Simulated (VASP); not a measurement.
Input:

```yaml
crystal:
  lattice:
    - [0.00000, 2.35548, 2.35548]
    - [2.35548, 0.00000, 2.35548]
    - [2.35548, 2.35548, 0.00000]
  atoms:
    - { symbol: Zr, position: [0.00000, 0.00000, 0.00000] }
    - { symbol: C, position: [0.50000, 0.50000, 0.50000] }
```

The numbers are results of PBE GGA, VASP's PBE PAW potentials (set 64) (plane waves; VASP), not measurements. Numerical set-up: 600 eV cut-off, 12×12×12 Γ-centred mesh, first-order Methfessel-Paxton smearing of 0.10 eV, potentials Zr_sv C.

Stress in GPa, positive for a compressed cell; the cube axes lie along x, y and z, and the ions stay on their sites.

| strain | σxx | σyy | σzz |
|---|---|---|---|
| none | -0.08 | -0.08 | -0.08 |
| εxx = +1.5 %, εzz = +1.5 % | -7.73 | -3.18 | -7.73 |
| εyy = -1.0 % | 1.03 | 4.64 | 1.03 |
| εxx = +2.0 %, εzz = +2.0 % | -10.00 | -4.14 | -10.00 |
| εxx = +1.0 %, εyy = +1.0 % | -5.33 | -5.33 | -2.18 |
| εyy = +2.0 %, εzz = +2.0 % | -4.14 | -10.00 | -10.00 |

Question: Fit C11 and C12 to these rows, and predict the stress for εxx = -2.0 %, εyy = -2.0 %, εzz = -2.0 %.

Answer: Least squares on Δσ_i = −C11 ε_i − C12 (ε_j + ε_k) over all components shown gives C11 = 403 GPa and C12 = 101 GPa, and so σxx, σyy, σzz = 12.03, 12.03, 12.03 GPa. The run gave 15.08, 15.08, 15.08 GPa; the difference is mostly non-linear: nearly all rows fitted are stretched cells, which are softer than compressed ones. For the same reason the fitted C11 lies below the elastic constant at small strain.

Left out are shears, moved atoms, failed runs and, from the fit, strains over 2.5 %.

The compound is ZrC in the rock salt structure.
